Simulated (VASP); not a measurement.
# RPA total energies of MgO, part 5 of 6

Wanted: where the RPA puts the energy minimum of MgO. The scan starts from a database cell, scaled to the smallest volume of the series. The cell is of the rock-salt type, one of the forms listed for this formula. The start is a computed cell from the Materials Project.

VASP 6.6.1, plane waves and PAW; the level of theory is named at each step.

So far. Step 21 (Orbitals for comparison: HSE06, volume ratio 0.99): The run ends at a pressure of -3.17 GPa. Step 22 (Comparison: HSE06, volume ratio 0.99): Its energy is -7.1325 eV an atom, on a zero of its own.

### 23. Orbitals, volume ratio 1.02

This step: LDA; plane waves and PAW (Mg_GW, O_GW) (VASP 6.6.1).

The same chain follows at a volume ratio of 1.02.

File INCAR:

```
SYSTEM = MgO
PREC = Accurate
ENCUT = 560
EDIFF = 1E-08
NELM = 100
ISMEAR = 0
SIGMA = 0.05
LREAL = .FALSE.
ALGO = Normal
GGA = CA
NBANDS = 10
LORBIT = 11
LWAVE = .TRUE.
LCHARG = .FALSE.
KPAR = 4
```

File POSCAR:

```
MgO
1.0
    0.0000000000      2.1108892239      2.1108892239
    2.1108892239      0.0000000000      2.1108892239
    2.1108892239      2.1108892239      0.0000000000
Mg O
1 1
Direct
    0.0000000000      0.0000000000      0.0000000000
    0.5000000000      0.5000000000      0.5000000000
```

File KPOINTS:

```
Automatic mesh
0
Gamma
7 7 7
0 0 0
```

The projector-augmented-wave data sets are Mg_GW and O_GW (LDA family, release 64).

Launch:

```console
> mpirun -np 4 vasp_std
```

The program printed:

```text
[... set-up lines as in an earlier step ...]
 entering main loop
       N       E                     dE             d eps       ncg     rms          rms(c)
DAV:   1     0.388617754019E+02    0.38862E+02   -0.53549E+03   424   0.810E+02
DAV:   2    -0.127498575430E+02   -0.51612E+02   -0.46358E+02   434   0.239E+02
DAV:   3    -0.148495064724E+02   -0.20996E+01   -0.20963E+01   562   0.469E+01
DAV:   4    -0.148630215597E+02   -0.13515E-01   -0.13513E-01   480   0.360E+00
[...]
DAV:  10    -0.132986007883E+02    0.68727E-05   -0.26814E-05   430   0.344E-02    0.419E-03
DAV:  11    -0.132986003495E+02    0.43875E-06   -0.24928E-06   522   0.169E-02    0.138E-03
DAV:  12    -0.132986003449E+02    0.46398E-08   -0.44949E-08   448   0.208E-03
   1 F= -.13298600E+02 E0= -.13298600E+02  d E =-.148976E-20
 writing wavefunctions
```

Run time: 2.4 s. Hardware: 4 MPI ranks of Intel Xeon Platinum 8375C at 2.90GHz (Ice Lake), shared host; peak memory 0.45 GiB; 6 s of CPU time.

OUTCAR, selected parts (step 23):

```text
  Total       -0.9102062     -0.9102062     -0.9102062      0.0000000      0.0000000     -0.0000000
  in kB      -77.5218319    -77.5218319    -77.5218319      0.0000000      0.0000000     -0.0000000
  external PRESSURE =     -77.5218319 kB  Pullay stress =       0.0000000 kB

 POSITION                                       TOTAL-FORCE (eV/Angst)
 -----------------------------------------------------------------------------------
      0.00000      0.00000      0.00000         0.000000      0.000000      0.000000
      2.11089      2.11089      2.11089        -0.000000     -0.000000      0.000000
 -----------------------------------------------------------------------------------
    total drift:                               -0.000000     -0.000000      0.000000

  FREE ENERGIE OF THE ION-ELECTRON SYSTEM (eV)
  ---------------------------------------------------
  free  energy   TOTEN  =       -13.2986003449 eV

  energy  without entropy=      -13.2986003449  energy(sigma->0) =      -13.29860034

[... 1 part as in an earlier step ...]

[... 2 further parts left out ...]
[key lines of the parts left out:]
E-fermi :   3.1359
```

The run ends at a pressure of -7.75 GPa.

### 24. Exact exchange, volume ratio 1.02

This step: Hartree-Fock energy on LDA orbitals; plane waves and PAW (Mg_GW, O_GW) (VASP 6.6.1).

Exact exchange at this point.

File INCAR:

```
SYSTEM = MgO
PREC = Accurate
ENCUT = 560
ISMEAR = 0
SIGMA = 0.05
LREAL = .FALSE.
GGA = CA
NBANDS = 10
ALGO = Eigenval
NELM = 1
LHFCALC = .TRUE.
AEXX = 1
ALDAC = 0
AGGAC = 0
PRECFOCK = Normal
LWAVE = .FALSE.
LCHARG = .FALSE.
```

POSCAR is that of step 23.

KPOINTS is that of step 23.

The WAVECAR or CHGCAR of an earlier step is read.

Launch:

```console
> mpirun -np 4 vasp_std
```

The program printed:

```text
[... set-up lines as in an earlier step ...]
 entering main loop
       N       E                     dE             d eps       ncg     rms          rms(c)
EIG:   1    -0.210590356310E+02   -0.21059E+02    0.00000E+00     0   0.000E+00
   1 F= -.21059036E+02 E0= -.21059036E+02  d E =-.243231E-33
```

Wall time 46 s (4 MPI ranks); peak memory 0.44 GiB.

Parts of OUTCAR (step 24):

```text
 POSITION                                       TOTAL-FORCE (eV/Angst)
 -----------------------------------------------------------------------------------
      0.00000      0.00000      0.00000        -0.000000     -0.000000     -0.000000
      2.11089      2.11089      2.11089         0.000000      0.000000      0.000000
 -----------------------------------------------------------------------------------
    total drift:                               -0.000000     -0.000000     -0.000000

  FREE ENERGIE OF THE ION-ELECTRON SYSTEM (eV)
  ---------------------------------------------------
  free  energy   TOTEN  =       -21.0590356310 eV

  energy  without entropy=      -21.0590356310  energy(sigma->0) =      -21.05903563

[... 2 parts as in an earlier step ...]

[... 1 further part left out ...]
[key lines of the parts left out:]
E-fermi :   3.2367
```

The Hartree-Fock energy on these orbitals is -10.5295 eV an atom.

### 25. Empty bands, volume ratio 1.02

This step: LDA; plane waves and PAW (Mg_GW, O_GW) (VASP 6.6.1).

The empty bands are made again, for the run that follows.

File INCAR:

```
SYSTEM = MgO
PREC = Accurate
ENCUT = 560
ISMEAR = 0
SIGMA = 0.05
LREAL = .FALSE.
GGA = CA
NBANDS = 576
ALGO = Exact
NELM = 1
LWAVE = .TRUE.
LCHARG = .FALSE.
LOPTICS = .TRUE.
NEDOS = 1000
CSHIFT = 0.1
```

POSCAR is that of step 24.

KPOINTS is that of step 24.

Launch:

```console
> mpirun -np 4 vasp_std
```

The program printed:

```text
[banner, memory and clock lines left out]
running    4 mpi-ranks, on    1 nodes
[...]
LDA part: xc-table for (Slater(with rela. corr.)+CA(PZ))
 , standard interpolation
 found WAVECAR, reading the header
  number of bands has changed, file:    10 present:   576
  trying to continue reading WAVECAR, but it might fail
 POSCAR, INCAR and KPOINTS ok, starting setup
[...]
reading WAVECAR
 random initialization beyond band           10
 the WAVECAR file was read successfully
 initial charge from wavefunction
 entering main loop
       N       E                     dE             d eps       ncg     rms          rms(c)
DIA:   1    -0.132986003573E+02   -0.13299E+02    0.00000E+00     0   0.000E+00
   1 F= -.13298600E+02 E0= -.13298600E+02  d E =-.656942E-34
 writing wavefunctions
 optical routines
 imaginary and real dielectric function
 recalculating local potential from charge density
 direction            1
 direction            2
 direction            3
```

It took 7.2 s on 4 MPI ranks; peak memory 0.67 GiB; 25 s of CPU time.

Parts of OUTCAR (step 25):

```text
  Total       -0.9061839     -0.9061839     -0.9061839      0.0000000      0.0000000      0.0000000
  in kB      -77.1792570    -77.1792570    -77.1792570      0.0000000      0.0000000      0.0000000
  external PRESSURE =     -77.1792570 kB  Pullay stress =       0.0000000 kB

 POSITION                                       TOTAL-FORCE (eV/Angst)
 -----------------------------------------------------------------------------------
      0.00000      0.00000      0.00000         0.000000      0.000000      0.000000
      2.11089      2.11089      2.11089        -0.000000     -0.000000     -0.000000
 -----------------------------------------------------------------------------------
    total drift:                               -0.000000     -0.000000      0.000000

  FREE ENERGIE OF THE ION-ELECTRON SYSTEM (eV)
  ---------------------------------------------------
  free  energy   TOTEN  =       -13.2986003573 eV

  energy  without entropy=      -13.2986003573  energy(sigma->0) =      -13.29860036

[... 1 part as in an earlier step ...]

[... 2 further parts left out ...]
[key lines of the parts left out:]
E-fermi :   3.2403
```

WAVECAR now holds 576 bands for 8 electrons.

### 26. RPA correlation, volume ratio 1.02

This step: RPA correlation on LDA orbitals; plane waves and PAW (Mg_GW, O_GW) (VASP 6.6.1).

RPA correlation at this point.

File INCAR:

```
SYSTEM = MgO
PREC = Accurate
ENCUT = 560
ISMEAR = 0
SIGMA = 0.05
LREAL = .FALSE.
GGA = CA
NBANDS = 576
ALGO = ACFDT
ENCUTGW = 200
NOMEGA = 12
PRECFOCK = Fast
LWAVE = .FALSE.
LCHARG = .FALSE.
```

POSCAR is that of step 25.

KPOINTS is that of step 25.

Launch:

```console
> mpirun -np 4 vasp_std
```

The program printed:

```text
[banner, memory and clock lines left out]
running    4 mpi-ranks, on    1 nodes
[...]
LDA part: xc-table for (Slater(with rela. corr.)+CA(PZ))
 , standard interpolation
 found WAVECAR, reading the header
 POSCAR, INCAR and KPOINTS ok, starting setup
[...]
reading WAVECAR
 the WAVECAR file was read successfully
 initial charge from wavefunction
 available memory per node:    181.70 GB, setting MAXMEM to    186057

 The Fermi energy was updated, please check that it is located mid-gap
 values below the HOMO (VB) or above the LUMO (CB) will cause erroneous energies
 E-fermi :   5.1173

 the WAVEDER file was read successfully
 set NWRITE>2 for more details about minimax calculation
 number of imaginary grid points requested:      12
 number of distinct grids requested:  1
 quadrature errors minimized for energies in [ 0.459E+01, 0.567E+03 ]
 bosonic grid (T=0, re) determined with error: 0.3380E-08
 bosonic grid (re): 0.3380E-08
       1.0031       3.2216       6.1379      10.4344      17.1866
[...]
NQ=  14   -0.2857    0.2857    0.0000,
|.........|.........|.........|.........
 performed     131838000 updates of chi_q(r,r)
 total number of BLAS operations      15696.11 Gflops
NQ=  15    0.4286    0.4286    0.0000,
|.........|.........|.........|.........
 performed     141255000 updates of chi_q(r,r)
 total number of BLAS operations      16727.43 Gflops
NQ=  16   -0.4286    0.4286    0.0000,
|.........|.........|.........|.........
 performed     150672000 updates of chi_q(r,r)
 total number of BLAS operations      17706.54 Gflops
NQ=  17    0.4286    0.2857    0.1429,
|.........|.........|.........|.........
 performed     160089000 updates of chi_q(r,r)
 total number of BLAS operations      18864.95 Gflops
NQ=  18   -0.4286    0.2857    0.1429,
|.........|.........|.........|.........
 performed     169506000 updates of chi_q(r,r)
 total number of BLAS operations      19931.83 Gflops
NQ=  19   -0.4286    0.4286    0.1429,
|.........|.........|.........|.........
 performed     178923000 updates of chi_q(r,r)
 total number of BLAS operations      21034.87 Gflops
NQ=  20   -0.2857    0.4286    0.1429,
|.........|.........|.........|.........
 performed     188340000 updates of chi_q(r,r)
 total number of BLAS operations      21979.93 Gflops
 entering main loop
```

The job ended after 8.3 min (4 MPI ranks; peak memory 2.6 GiB; 32 min of CPU time).

OUTCAR, selected parts (step 26):

```text
      cutoff energy     smooth cutoff   RPA   correlation   Hartree contr. to MP2
---------------------------------------------------------------------------------
            200.000           160.000      -10.4659593098      -16.8846624179
            190.476           152.381      -10.3246085850      -16.6918328534
            181.406           145.125      -10.1765470848      -16.4860127506
            172.768           138.214      -10.0223147511      -16.2676000707
            164.541           131.632       -9.8614580155      -16.0356442135
            156.705           125.364       -9.6950236867      -15.7915243683
            149.243           119.394       -9.5222959056      -15.5340746201
            142.136           113.709       -9.3446521910      -15.2652055398
  linear regression

[... 2 parts as in an earlier step ...]

[... 2 further parts left out ...]
[key lines of the parts left out:]
E-fermi :   5.1173
```

Extrapolated by the program to an infinite response cutoff, the correlation energy is -6.0621 eV an atom, -19 meV against the point before. With exact exchange the total is -16.5916 eV an atom.

### 27. Comparison: r2SCAN, volume ratio 1.02

This step: r2SCAN; plane waves and PAW (Mg_GW, O_GW) (VASP 6.6.1).

The comparison at this point.

File INCAR:

```
SYSTEM = MgO
PREC = Accurate
ENCUT = 560
EDIFF = 1E-06
NELM = 100
ISMEAR = 0
SIGMA = 0.05
LREAL = .FALSE.
ALGO = Normal
METAGGA = R2SCAN
LASPH = .TRUE.
NBANDS = 10
LWAVE = .FALSE.
LCHARG = .FALSE.
KPAR = 4
```

POSCAR is that of step 26.

KPOINTS is that of step 26.

Launch:

```console
> mpirun -np 4 vasp_std
```

The program printed:

```text
[... set-up lines as in an earlier step ...]
 entering main loop
       N       E                     dE             d eps       ncg     rms          rms(c)
DAV:   1    -0.181208768062E+01   -0.18121E+01   -0.55300E+03   424   0.832E+02
DAV:   2    -0.557069306606E+02   -0.53895E+02   -0.48398E+02   434   0.252E+02
DAV:   3    -0.579526624442E+02   -0.22457E+01   -0.22420E+01   568   0.494E+01
DAV:   4    -0.579675842565E+02   -0.14922E-01   -0.14920E-01   476   0.377E+00
[...]
DAV:  11    -0.541064452207E+02   -0.33133E-05   -0.57774E-05   622   0.743E-02    0.698E-03
DAV:  12    -0.541064464282E+02   -0.12075E-05   -0.28764E-06   264   0.197E-02    0.230E-03
DAV:  13    -0.541064466163E+02   -0.18809E-06   -0.48652E-07   274   0.656E-03
   1 F= -.54106447E+02 E0= -.54106447E+02  d E =-.149296E-15
```

Elapsed: 15 s, on 4 MPI ranks; peak memory 0.51 GiB.

OUTCAR, selected parts (step 27):

```text
  Total       -0.4884682     -0.4884682     -0.4884682     -0.0000000     -0.0000000      0.0000000
  in kB      -41.6026089    -41.6026089    -41.6026089     -0.0000000     -0.0000000      0.0000000
  external PRESSURE =     -41.6026089 kB  Pullay stress =       0.0000000 kB

 POSITION                                       TOTAL-FORCE (eV/Angst)
 -----------------------------------------------------------------------------------
      0.00000      0.00000      0.00000        -0.000000     -0.000000     -0.000000
      2.11089      2.11089      2.11089         0.000000      0.000000      0.000000
 -----------------------------------------------------------------------------------
    total drift:                               -0.000000     -0.000000      0.000000

  FREE ENERGIE OF THE ION-ELECTRON SYSTEM (eV)
  ---------------------------------------------------
  free  energy   TOTEN  =       -54.1064466163 eV

  energy  without entropy=      -54.1064466163  energy(sigma->0) =      -54.10644662

[... 2 parts as in an earlier step ...]

[... 1 further part left out ...]
[key lines of the parts left out:]
E-fermi :   3.0358
```

Its energy is -27.0532 eV an atom, on a zero of its own.

### 28. Orbitals for comparison: HSE06, volume ratio 1.02

This step: LDA; plane waves and PAW (Mg_GW, O_GW) (VASP 6.6.1).

Starting orbitals, as before.

File INCAR:

```
SYSTEM = MgO
PREC = Accurate
ENCUT = 560
EDIFF = 1E-05
NELM = 100
ISMEAR = 0
SIGMA = 0.05
LREAL = .FALSE.
ALGO = Normal
GGA = CA
NBANDS = 10
LORBIT = 11
LWAVE = .TRUE.
LCHARG = .FALSE.
KPAR = 4
```

POSCAR is that of step 27.

KPOINTS is that of step 27.

Launch:

```console
> mpirun -np 4 vasp_std
```

The program printed:

```text
[... set-up lines as in an earlier step ...]
 entering main loop
       N       E                     dE             d eps       ncg     rms          rms(c)
[... 9 cycles as in an earlier step ...]
DAV:  10    -0.132986007883E+02    0.68727E-05   -0.26814E-05   430   0.344E-02
   1 F= -.13298601E+02 E0= -.13298601E+02  d E =-.124084E-20
 writing wavefunctions
```

The job ended after 2.8 s (4 MPI ranks; peak memory 0.47 GiB).

Parts of OUTCAR (step 28):

```text
  Total       -0.8992341     -0.8992341     -0.8992341      0.0000000      0.0000000     -0.0000000
  in kB      -76.5873483    -76.5873483    -76.5873483      0.0000000      0.0000000     -0.0000000
  external PRESSURE =     -76.5873483 kB  Pullay stress =       0.0000000 kB

  FREE ENERGIE OF THE ION-ELECTRON SYSTEM (eV)
  ---------------------------------------------------
  free  energy   TOTEN  =       -13.2986007883 eV

  energy  without entropy=      -13.2986007883  energy(sigma->0) =      -13.29860079

[... 3 parts as in an earlier step ...]

[... 1 further part left out ...]
[key lines of the parts left out:]
E-fermi :   3.1352
```

The run ends at a pressure of -7.66 GPa.

### 29. Comparison: HSE06, volume ratio 1.02

This step: HSE06; plane waves and PAW (Mg_GW, O_GW) (VASP 6.6.1).

The comparison at this point.

File INCAR:

```
SYSTEM = MgO
PREC = Accurate
ENCUT = 560
EDIFF = 1E-06
NELM = 100
ISMEAR = 0
SIGMA = 0.05
LREAL = .FALSE.
ALGO = Normal
LHFCALC = .TRUE.
AEXX = 0.25
GGA = PE
HFSCREEN = 0.2
LASPH = .TRUE.
NBANDS = 10
PRECFOCK = Fast
LWAVE = .FALSE.
LCHARG = .FALSE.
KPAR = 4
```

POSCAR is that of step 28.

KPOINTS is that of step 28.

The WAVECAR or CHGCAR of an earlier step is read.

Launch:

```console
> mpirun -np 4 vasp_std
```

The program printed:

```text
[... set-up lines as in an earlier step ...]
 entering main loop
       N       E                     dE             d eps       ncg     rms          rms(c)
DAV:   1    -0.142739102926E+02   -0.14274E+02   -0.94701E-01   422   0.126E+01    0.714E-01
DAV:   2    -0.142636696536E+02    0.10241E-01   -0.25824E-02   604   0.252E+00    0.353E-01
DAV:   3    -0.142618673810E+02    0.18023E-02   -0.12352E-02   612   0.963E-01    0.249E-01
DAV:   4    -0.142614955938E+02    0.37179E-03   -0.32775E-04   508   0.276E-01    0.150E-01
[...]
DAV:   8    -0.142611723978E+02    0.68970E-05   -0.36644E-06   456   0.242E-02    0.142E-02
DAV:   9    -0.142611702905E+02    0.21074E-05   -0.89487E-07   224   0.182E-02    0.823E-03
DAV:  10    -0.142611695809E+02    0.70951E-06   -0.37665E-07   216   0.114E-02
   1 F= -.14261170E+02 E0= -.14261170E+02  d E =-.284730E-21
```

Wall time 2.2 min (4 MPI ranks); peak memory 0.92 GiB.

OUTCAR, selected parts (step 29):

```text
 POSITION                                       TOTAL-FORCE (eV/Angst)
 -----------------------------------------------------------------------------------
      0.00000      0.00000      0.00000        -0.000000      0.000000      0.000000
      2.11089      2.11089      2.11089         0.000000     -0.000000     -0.000000
 -----------------------------------------------------------------------------------
    total drift:                               -0.000085      0.000015      0.000748

  FREE ENERGIE OF THE ION-ELECTRON SYSTEM (eV)
  ---------------------------------------------------
  free  energy   TOTEN  =       -14.2611695809 eV

  energy  without entropy=      -14.2611695809  energy(sigma->0) =      -14.26116958

[... 2 parts as in an earlier step ...]

[... 1 further part left out ...]
[key lines of the parts left out:]
E-fermi :   2.2459
```

Its energy is -7.1306 eV an atom, on a zero of its own.

### 30. Orbitals, volume ratio 1.06

This step: LDA; plane waves and PAW (Mg_GW, O_GW) (VASP 6.6.1).

The same chain follows at a volume ratio of 1.06.

File INCAR:

```
SYSTEM = MgO
PREC = Accurate
ENCUT = 560
EDIFF = 1E-08
NELM = 100
ISMEAR = 0
SIGMA = 0.05
LREAL = .FALSE.
ALGO = Normal
GGA = CA
NBANDS = 10
LORBIT = 11
LWAVE = .TRUE.
LCHARG = .FALSE.
KPAR = 4
```

File POSCAR:

```
MgO
1.0
    0.0000000000      2.1381295086      2.1381295086
    2.1381295086      0.0000000000      2.1381295086
    2.1381295086      2.1381295086      0.0000000000
Mg O
1 1
Direct
    0.0000000000      0.0000000000      0.0000000000
    0.5000000000      0.5000000000      0.5000000000
```

KPOINTS is that of step 29.

Launch:

```console
> mpirun -np 4 vasp_std
```

The program printed:

```text
[... set-up lines as in an earlier step ...]
 entering main loop
       N       E                     dE             d eps       ncg     rms          rms(c)
DAV:   1     0.379213972865E+02    0.37921E+02   -0.53366E+03   432   0.791E+02
DAV:   2    -0.126952245306E+02   -0.50617E+02   -0.43559E+02   446   0.229E+02
DAV:   3    -0.147936227720E+02   -0.20984E+01   -0.20934E+01   564   0.450E+01
DAV:   4    -0.148094511511E+02   -0.15828E-01   -0.15824E-01   474   0.370E+00
[...]
DAV:  10    -0.132513269109E+02    0.89171E-05   -0.24185E-05   426   0.445E-02    0.467E-03
DAV:  11    -0.132513264188E+02    0.49203E-06   -0.29070E-06   632   0.168E-02    0.148E-03
DAV:  12    -0.132513264111E+02    0.77895E-08   -0.29964E-08   444   0.259E-03
   1 F= -.13251326E+02 E0= -.13251326E+02  d E =-.301313E-18
 writing wavefunctions
```

Run time: 3 s. Hardware: 4 MPI ranks; peak memory 0.47 GiB; 8.2 s of CPU time.

OUTCAR, selected parts (step 30):

```text
  Total       -1.5628663     -1.5628663     -1.5628663     -0.0000000     -0.0000000      0.0000000
  in kB     -128.0856277   -128.0856277   -128.0856277     -0.0000000     -0.0000000      0.0000000
  external PRESSURE =    -128.0856277 kB  Pullay stress =       0.0000000 kB

 POSITION                                       TOTAL-FORCE (eV/Angst)
 -----------------------------------------------------------------------------------
      0.00000      0.00000      0.00000         0.000000      0.000000      0.000000
      2.13813      2.13813      2.13813        -0.000000     -0.000000     -0.000000
 -----------------------------------------------------------------------------------
    total drift:                               -0.000000     -0.000000      0.000000

  FREE ENERGIE OF THE ION-ELECTRON SYSTEM (eV)
  ---------------------------------------------------
  free  energy   TOTEN  =       -13.2513264111 eV

  energy  without entropy=      -13.2513264111  energy(sigma->0) =      -13.25132641

[... 1 part as in an earlier step ...]

[... 2 further parts left out ...]
[key lines of the parts left out:]
E-fermi :   2.8302
```

The run ends at a pressure of -12.81 GPa.

(Part 5 of 6 ends here.)

[Lines on the potential files, build, host, timing and source positions are cut from VASP's logs without a mark.]

[Logs are printed without paths, hosts, clocks, repeated set-up lines and the standing remarks that a program may print on its own settings, such as how far it seeks lower states.]

[Hosts, paths, dates, database ids (printed as entryN), source tags and the programs' standing remarks are cut or masked in the printed files.]

[Pressures printed for these runs are not shown converged in the cutoff: they can be off by several GPa and have the wrong sign.]
